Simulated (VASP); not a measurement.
# CNH₃: convergence, anharmonic free energy of a molecule in internal coordinates

CNH₃, molecule in box, 5 atoms in the cell. PBE, thermodynamic integration from a harmonic reference in internal coordinates; PAW potentials C, N, H (PBE set). VASP 6.6.1.

Wanted: anharmonic free energy within 3 meV a molecule.

Temperature (K): 300; Force field (from an earlier run): trained on the fly.

POSCAR:
```
H3CN
   1.00000000000000
     8.0000000000000000    0.0000000000000000    0.0000000000000000
     0.0000000000000000    9.0000000000000000    0.0000000000000000
     0.0000000000000000    0.0000000000000000    7.5000000000000000
  C               N               H
     1     1     3
Direct
     0.4995625545859020    0.4577531566332511    0.4955974003228350
     0.6430471630524338    0.5194418171035068    0.4922850055893379
     0.3787180962028276    0.5166009925757159    0.4846197180546213
     0.4927603135805713    0.3361807170410151    0.5102304207645406
     0.6318493625782565    0.6331177766465113    0.4783341252686655
```

The series start from Coupling points: 3; Time per coupling point (ps): 10. Each series keeps the choices made before it, and each single choice may use up half of a tolerance.

## Coupling points

| Coupling points | Anharmonic free energy (meV a molecule) |
|---|---|
| 1 | 4.3 |
| 3 | 3.1 |
| 5 | 3.4 |
| 8 (reference) | 3.5 |

## Time per coupling point (ps)

| Time per coupling point (ps) | Anharmonic free energy (meV a molecule) |
|---|---|
| 1 | 1.1 |
| 3 | 3.4 |
| 10 | 4.3 |
| 40 | 2.8 |
| 150 (reference) | 3.5 |

## Question

The rows run from the loosest to the tightest. For each series: choose the loosest value from which every tighter one stays within half of the tolerance.

## Answer

- Coupling points: 1
- Time per coupling point (ps): 3

## All choices together

| Input | Anharmonic free energy (meV a molecule) | Time (s) |
|---|---|---|
| chosen settings | 3.4 | 4.8 |
| reference settings throughout | 3.5 | 1340 |

The tolerance is met.

## The input

INCAR:
```
SYSTEM = H3CN
PREC     = Normal         ! precision mode
ENCUT    = 400            ! plane-wave cutoff, eV
ISYM     = 0            
ISMEAR   = 0              ! smearing method
SIGMA    = 0.05           ! smearing width, eV
LWAVE    = .FALSE.        ! write WAVECAR
LCHARG   = .FALSE.        ! write CHGCAR
ML_LMLFF = .TRUE.       
ML_MODE  = run          
NWRITE   = 0            
IBRION   = 0              ! ionic algorithm
ISIF     = 2              ! what is computed and relaxed
TEBEG    = 300          
POTIM    = 0.7            ! step
RANDOM_SEED= 83884 0 0    
MDALGO   = 1            
ANDERSEN_PROB= 0.014        
TILAMBDA = 0.5          
NSW      = 4290           ! ionic steps
ML_OUTBLOCK= 10            
```

KPOINTS:
```
k-points
0
Gamma
  1 1 1
```

ICONST:
```
R 1 3 3
R 1 4 3
R 1 2 3
R 2 5 3
A 3 1 4 3
A 3 1 2 3
A 4 1 2 3
A 5 2 1 3
T 3 1 2 5 3
T 4 1 2 5 3
T 3 4 2 1 3
```

Commands:
```
cat potpaw_PBE.64/C/POTCAR potpaw_PBE.64/N/POTCAR potpaw_PBE.64/H/POTCAR > POTCAR
cp ../ML_FF ML_FF
cp ../HESSEMAT HESSEMAT
cp ../POSCAR.min POSCAR
mpirun -np 4 vasp_gam > vasp.out
```

Limits: ML_FF is the force field of an earlier training run on this subject; POSCAR.min is its relaxed minimum; HESSEMAT holds the Hessian at that minimum; the nuclei move classically; forces come from a force field fitted to DFT on this subject alone; the box is small, so the result also holds how the molecule's energy changes with its orientation towards its periodic images, which isn't anharmonicity.

The chosen input took VASP 6.6.1 4.8 s on 4 cores (Intel Xeon Platinum 8488C (Sapphire Rapids)), a shared host.
